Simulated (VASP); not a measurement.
# EuNi2 (P6/mmm) in VASP: notebook

The runs below take EuNi2 through single point, relaxation of cell and atoms, with PBEsol.

Everything below comes from runs of VASP 6.6.1. Logs are shortened: lines on timing, memory, paths and dates and some standing lists are left out, and cuts for length are marked.

## Step 1: The structure

It takes space group P6/mmm (No. 191, hexagonal). Conventional cell: a = 3.914 Å, b = 3.914 Å, c = 3.996 Å, α = 90.00°, β = 90.00°, γ = 120.00°. Eu (site symmetry 6/mmm) has 12 Ni at 3.02 Å as nearest neighbours. Ni (site symmetry -6m2) has 3 Ni at 2.26 Å as nearest neighbours.

The cell comes from a database or a generator and needn't be the stable form of this composition.

## Step 2: Single point, PBEsol, collinear spin, typed start

INCAR reads:

```
SYSTEM = EuNi2
PREC     = Accurate       ! precision mode
ENCUT    = 520            ! plane-wave cutoff, eV
EDIFF    = 1E-6           ! SCF threshold, eV
ISMEAR   = 0              ! smearing method
SIGMA    = 0.05           ! smearing width, eV
LREAL    = .False.        ! projectors in reciprocal space
LASPH    = .True.         ! aspherical terms in the spheres
NELM     = 150            ! most SCF steps
ALGO     = Normal         ! electronic algorithm
ISIF     = 2              ! what is computed and relaxed
LWAVE    = .False.        ! write WAVECAR
LCHARG   = .False.        ! write CHGCAR
ISPIN    = 2              ! spin polarisation
MAGMOM   = 7 0.8 0.8      ! initial moments
LORBIT   = 11             ! projections on sites
LMAXMIX  = 6              ! l up to which the mixer works
GGA      = PS             ! functional
NBANDS   = 30             ! bands
```

KPOINTS reads:

```
regular mesh
0
Gamma
  10 10 8
  0 0 0
```

POSCAR reads:

```
EuNi2
1.0
    3.9143068857      0.0000000000      0.0000000000
   -1.9571534429      3.3898892012      0.0000000000
    0.0000000000      0.0000000000      3.9956115310
Eu Ni
1 2
Direct
    0.0000000000      0.0000000000      0.0000000000
    0.3333333333      0.6666666667      0.5000000000
    0.6666666667      0.3333333333      0.5000000000
```

Potentials or basis: VASP PAW PBE potentials, release 64 (Eu, Ni).

Launch:

```console
$ cat potpaw_PBE.64/Eu/POTCAR potpaw_PBE.64/Ni/POTCAR > POTCAR
$ mpirun -np 1 vasp_std > vasp.out
```

OUTCAR:

```text
SYSTEM = EuNi2
   PREC = Accurate
   ENCUT = 520
   EDIFF = 1E-6
   ISMEAR = 0
   LREAL = .False.
   LASPH = .True.
   NELM = 150
   ISIF = 2
   ISPIN = 2
   LORBIT = 11
   GGA = PS

 ion  position               nearest neighbor table
   1  0.000  0.000  0.000-   2 3.02   3 3.02   2 3.02   3 3.02   3 3.02   3 3.02   2 3.02   2 3.02
                             3 3.02   3 3.02   2 3.02   2 3.02
   2  0.333  0.667  0.500-   3 2.26   3 2.26   3 2.26   1 3.02   1 3.02   1 3.02   1 3.02   1 3.02
                             1 3.02
   3  0.667  0.333  0.500-   2 2.26   2 2.26   2 2.26   1 3.02   1 3.02   1 3.02   1 3.02   1 3.02
                             1 3.02

  LATTYP: Found a hexagonal cell.
 ALAT       =     3.9143068857
 C/A-ratio  =     1.0207711474

  Lattice vectors:

 A1 = (   3.9143068857,   0.0000000000,   0.0000000000)
 A2 = (  -1.9571534429,   3.3898892012,   0.0000000000)
 A3 = (   0.0000000000,   0.0000000000,   3.9956115310)

Analysis of symmetry for initial positions (statically):
=====================================================================
 Subroutine PRICEL returns:
 Original cell was already a primitive cell.

 Routine SETGRP: Setting up the symmetry group for a
 hexagonal supercell.

 Subroutine GETGRP returns: Found 24 space group operations
 (whereof 24 operations were pure point group operations)
 out of a pool of 24 trial point group operations.

The static configuration has the point symmetry D_6h.

Analysis of symmetry for dynamics (positions and initial velocities):
=====================================================================
 Subroutine PRICEL returns:
 Original cell was already a primitive cell.

 Routine SETGRP: Setting up the symmetry group for a
 hexagonal supercell.

 Subroutine GETGRP returns: Found 24 space group operations
 (whereof 24 operations were pure point group operations)
 out of a pool of 24 trial point group operations.

The dynamic configuration has the point symmetry D_6h.

Analysis of structural, dynamic, and magnetic symmetry:
=====================================================================
 Subroutine PRICEL returns:
 Original cell was already a primitive cell.

 Routine SETGRP: Setting up the symmetry group for a
 hexagonal supercell.

 Subroutine GETGRP returns: Found 24 space group operations
 (whereof 24 operations were pure point group operations)
 out of a pool of 24 trial point group operations.

[... 123 lines left out ...]
  volume/ion in A,a.u.               =      17.67       119.26
  Fermi-wavevector in a.u.,A,eV,Ry     =   1.452114  2.744099 28.689741  2.108637
  Thomas-Fermi vector in A             =   2.569534
   LORBIT       =     11    0 simple, 1 ext, 2 COOP (PROOUT), +10 PAW based schemes
   GGA     = PS    functional components
   LHFCALC =     F    Hartree Fock is set to
   AEXX    =    0.0000 exact exchange contribution
   IVDW    =     0    specifies the selected vdW correction
   LEPSILON=     F    determine dielectric tensor
   LRPA    =     F    only Hartree local field effects (RPA)
 spin polarized calculation
 Gauss-broadening in eV      SIGMA  =   0.05
  energy-cutoff  :      520.00
  volume of cell :       53.02
 maximum number of plane-waves:      1485
 NGX is ok and might be reduce to    30
   NGX = 15   NGY = 15   NGZ = 15

 number of electron      36.9999996 magnetization       6.8238789

 Free energy of the ion-electron system (eV)
  ---------------------------------------------------
  ext. energy  EPLUGINS =         0.00000000
  ---------------------------------------------------
  free energy    TOTEN  =       -24.40914759 eV

  energy without entropy =      -24.39797326  energy(sigma->0) =      -24.40356043

 E-fermi :   5.2462     XC(G=0): -11.5954

 val. band max:        5.2447594596   @ k =   0.3000   0.3000   0.1250
 cond. band min:       5.2499261000   @ k =   0.3000   0.3000   0.0000
 fundamental gap:      0.0051666404
 Fermi energy:         5.2461666221

 spin component 1

 k-point     1 :       0.0000    0.0000    0.0000
  band No.  band energies     occupation
      1     -35.6332      1.00000
      2     -14.2668      1.00000
      3     -14.2081      1.00000
      4     -14.2081      1.00000
      5      -1.3589      1.00000
      6       2.0986      1.00000
[... 781 lines left out ...]
     29      11.7218      0.00000
     30      13.5388      0.00000

 [... further k-points ...]

 spin component 2

 k-point     1 :       0.0000    0.0000    0.0000
  band No.  band energies     occupation
      1     -32.6705      1.00000
      2     -12.1225      1.00000
      3     -12.0235      1.00000
      4     -12.0235      1.00000
      5      -1.0796      1.00000
      6       2.2441      1.00000
[... 781 lines left out ...]
     29      12.7190      0.00000
     30      14.1955      0.00000

 [... further k-points ...]
[... 5 lines left out ...]
  --------------------------------------------------------------------------------------
  -------------------------------------------------------------------------------------
  Total        0.0185025      0.0185025     -0.1416649     -0.0000000      0.0000000      0.0000000
  in kB        0.5591357      0.5591357     -4.2810396     -0.0000000      0.0000000      0.0000000
  external PRESSURE =      -1.0542561 kB  Pullay stress =       0.0000000 kB

 VOLUME and BASIS-vectors are now :
 -----------------------------------------------------------------------------
  energy-cutoff  :      520.00
  volume of cell :       53.02
      direct lattice vectors                 reciprocal lattice vectors
     3.914306886  0.000000000  0.000000000     0.255473071  0.147497446  0.000000000
    -1.957153443  3.389889201  0.000000000     0.000000000  0.294994892  0.000000000
     0.000000000  0.000000000  3.995611531     0.000000000  0.000000000  0.250274581

 POSITION                                       TOTAL-FORCE (eV/Angst)
 -----------------------------------------------------------------------------------
      0.00000      0.00000      0.00000         0.000000      0.000000      0.000000
     -0.00000      2.25993      1.99781        -0.000000     -0.000000      0.000000
      1.95715      1.12996      1.99781         0.000000      0.000000      0.000000
 -----------------------------------------------------------------------------------
    total drift:                                0.000000     -0.000000      0.000000

  FREE ENERGIE OF THE ION-ELECTRON SYSTEM (eV)
  ---------------------------------------------------
  free  energy   TOTEN  =       -24.4091475895 eV

  energy  without entropy=      -24.3979732643  energy(sigma->0) =      -24.40356043

 total charge

# of ion       s       p       d       f       tot
--------------------------------------------------
    1        2.064   5.703   0.447   6.479  14.693
    2        0.601   0.368   8.382   0.000   9.351
    3        0.601   0.368   8.382   0.000   9.351
--------------------------------------------------
tot          3.267   6.439  17.211   6.479  33.396

 magnetization (x)

# of ion       s       p       d       f       tot
--------------------------------------------------
    1       -0.003  -0.084   0.093   6.428   6.434
    2       -0.005   0.023  -0.017   0.000   0.000
    3       -0.005   0.023  -0.017   0.000   0.000
--------------------------------------------------
tot         -0.013  -0.039   0.059   6.428   6.435
```

stdout:

```text
POSCAR found type information on POSCAR EuNi
 POSCAR found :  2 types and       3 ions
 scaLAPACK will be used
 -----------------------------------------------------------------------------
|                                                                             |
|                                                                             |
|     You enforced a specific xc type in the INCAR file but a different       |
|     I HOPE YOU KNOW WHAT YOU ARE DOING!                                     |
|                                                                             |
 -----------------------------------------------------------------------------

 LDA part: xc-table for (Slater+PW92), standard interpolation
 POSCAR, INCAR and KPOINTS ok, starting setup
 FFT: planning ... GRIDC
 FFT: planning ... GRID_SOFT
 FFT: planning ... GRID
 WAVECAR not read
 entering main loop
```

Run time: 3.9 min. Hardware: 1 thread of Intel Xeon 6975P-C (Granite Rapids), shared host; peak memory 0.34 GiB.

Results:

| Property | Result |
| --- | --- |
| Free energy | -24.4091 eV |
| Pressure | -0.1 GPa |
| Band gap on the k mesh | none (metal or under the smearing width) |
| Net moment | 6.82 μB per cell |
| Site moments | Eu +6.43; Ni +0.00 μB |
| Valence electrons inside the program's atomic spheres | Eu 14.69; Ni 9.35 |

Caveat: the PAW data sets were made with another functional, which shifts forces and pressure a little; spin-orbit coupling is left out, which moves the levels of the heavy elements; without U or exact exchange the f levels are misplaced, which can close gaps and shift moments and volumes. The state reached can hang on the start; a lower one may exist.

## Step 3: Relaxation of cell and atoms, PBEsol, collinear spin, typed start

This run uses another cell than the first one, of 19.60 Å³/atom, 1.109 times its volume.

INCAR reads:

```
SYSTEM = EuNi2
ALGO = Normal
EDIFF = 1E-7
EDIFFG = -0.01
ENCUT = 600
GGA = PS
IBRION = 2
ISIF = 3
ISMEAR = 0
ISPIN = 2
LASPH = .True.
LCHARG = .False.
LMAXMIX = 6
LORBIT = 11
LREAL = .False.
LWAVE = .False.
MAGMOM = 7 0.8 0.8
NELM = 150
NSW = 80
PREC = Accurate
SIGMA = 0.05
```

KPOINTS reads:

```
k-points
0
Gamma
  10 10 8
  0 0 0
```

POSCAR reads:

```
EuNi2
1.0
    3.9728718308      0.0000000000      0.0000000000
   -1.9864359154      3.4406079315      0.0000000000
    0.0000000000      0.0000000000      4.3016749005
Eu Ni
1 2
Direct
    0.0000000000      0.0000000000      0.0000000000
    0.3333333333      0.6666666667      0.5000000000
    0.6666666667      0.3333333333      0.5000000000
```

Potentials or basis: VASP PAW PBE potentials, release 64 (Eu, Ni).

Launch:

```console
$ cat potpaw_PBE.64/Eu/POTCAR potpaw_PBE.64/Ni/POTCAR > POTCAR
$ mpirun -np 1 vasp_std > vasp.out
```

OUTCAR:

```text
SYSTEM = EuNi2
   EDIFF = 1E-7
   EDIFFG = -0.01
   ENCUT = 600
   GGA = PS
   IBRION = 2
   ISIF = 3
   ISMEAR = 0
   ISPIN = 2
   LASPH = .True.
   LORBIT = 11
   LREAL = .False.
   NELM = 150
   NSW = 80
   PREC = Accurate

 ion  position               nearest neighbor table
   1  0.000  0.000  0.000-   2 3.14   3 3.14   2 3.14   3 3.14   3 3.14   3 3.14   2 3.14   2 3.14
                             3 3.14   3 3.14   2 3.14   2 3.14
   2  0.333  0.667  0.500-   3 2.29   3 2.29   3 2.29   1 3.14   1 3.14   1 3.14   1 3.14   1 3.14
                             1 3.14
   3  0.667  0.333  0.500-   2 2.29   2 2.29   2 2.29   1 3.14   1 3.14   1 3.14   1 3.14   1 3.14
                             1 3.14

  LATTYP: Found a hexagonal cell.
 ALAT       =     3.9728718308
 C/A-ratio  =     1.0827620632

  Lattice vectors:
[... 472 lines left out ...]
 fundamental gap:      0.0030413425
 Fermi energy:         5.2604939001

 spin component 1

 k-point     1 :       0.0000    0.0000    0.0000
  band No.  band energies     occupation
      1     -32.6523      1.00000
      2     -12.1010      1.00000
      3     -12.0091      1.00000
      4     -12.0091      1.00000
      5      -1.0645      1.00000
      6       2.2606      1.00000
[... 685 lines left out ...]
     25       9.8374      0.00000
     26      10.1464      0.00000

 [... further k-points ...]

 spin component 2

 k-point     1 :       0.0000    0.0000    0.0000
  band No.  band energies     occupation
      1     -35.6138      1.00000
      2     -14.2436      1.00000
      3     -14.1902      1.00000
      4     -14.1902      1.00000
      5      -1.3451      1.00000
      6       2.1148      1.00000
[... 717 lines left out ...]
  FREE ENERGIE OF THE ION-ELECTRON SYSTEM (eV)
  ---------------------------------------------------
  free  energy   TOTEN  =       -24.4126702137 eV

  energy  without entropy=      -24.4014357738  energy(sigma->0) =      -24.40705299

 reached required accuracy - stopping structural energy minimisation

 total charge

# of ion       s       p       d       f       tot
--------------------------------------------------
    1        2.065   5.702   0.450   6.476  14.693
    2        0.601   0.367   8.383   0.000   9.351
    3        0.601   0.367   8.383   0.000   9.351
--------------------------------------------------
tot          3.268   6.437  17.216   6.476  33.396

 magnetization (x)

# of ion       s       p       d       f       tot
--------------------------------------------------
    1        0.003   0.084  -0.093  -6.425  -6.431
    2        0.005  -0.023   0.013   0.000  -0.004
    3        0.005  -0.023   0.013   0.000  -0.004
--------------------------------------------------
tot          0.013   0.038  -0.066  -6.425  -6.439
```

CONTCAR:

```text
EuNi2
   1.00000000000000
     3.9193003733597402    0.0000000000000000    0.0000000000000000
    -1.9596501866798701    3.3942136884368943   -0.0000000000000000
     0.0000000000000000    0.0000000000000000    3.9761599620976749
  Eu              Ni
     1     2
Direct
     0.0000000000000000    0.0000000000000000    1.0000000000000000
     0.3333333332999970    0.6666666667000030    0.5000000000000000
     0.6666666667000030    0.3333333332999970    0.5000000000000000

  0.00000000E+00  0.00000000E+00  0.00000000E+00
  0.00000000E+00  0.00000000E+00  0.00000000E+00
  0.00000000E+00  0.00000000E+00  0.00000000E+00
```

Wall time 27 min (1 thread of AMD EPYC 9R45 (Zen 5), shared host); peak memory 0.37 GiB.

Results:

```yaml
Free_energy: -24.4127 eV
Relaxed_volume: 17.63 Å³/atom
Relaxed_cell: a = 3.919 Å, b = 3.919 Å, c = 3.976 Å, α = 90.00°, β = 90.00°, γ = 120.00°
Space_group_after_relaxing_to_0.05_Å: P6/mmm (No. 191)
Energy_gained_by_relaxing: 50.0 meV/atom
Ionic_steps: 8
Pressure_after_relaxing: 0.0 GPa
Band_gap_on_the_k_mesh: none (metal or under the smearing width)
Net_moment: -6.83 μB per cell
Site_moments: Eu -6.43; Ni -0.00 μB
Valence_electrons_inside_the_program's_atomic_spheres: Eu 14.69; Ni 9.35
```

Step by step:
```csv
step,energy change (eV),largest force (eV/Å),pressure (GPa),volume (Å³)
1,0.0000,0.0000,-6.75,58.80
2,-0.1131,0.0000,2.93,52.05
3,-0.1244,0.0000,0.27,53.47
4,-0.1411,0.0000,0.18,53.22
5,-0.1499,0.0000,0.17,52.80
6,-0.1499,0.0000,0.18,52.81
7,-0.1498,0.0000,-0.17,53.00
8,-0.1499,0.0000,0.00,52.89
```

Final structure:
```
Eu Ni
1.0
     3.91930    0.00000    0.00000
    -1.95965    3.39421    0.00000
     0.00000    0.00000    3.97616
Eu Ni
1 2
Cartesian
  0.0000 0.0000 3.9762
  0.0000 2.2628 1.9881
  1.9596 1.1314 1.9881
```

Caveat: the PAW data sets were made with another functional, which shifts forces and pressure a little; spin-orbit coupling is left out, which moves the levels of the heavy elements; without U or exact exchange the f levels are misplaced, which can close gaps and shift moments and volumes. The state reached can hang on the start; a lower one may exist.
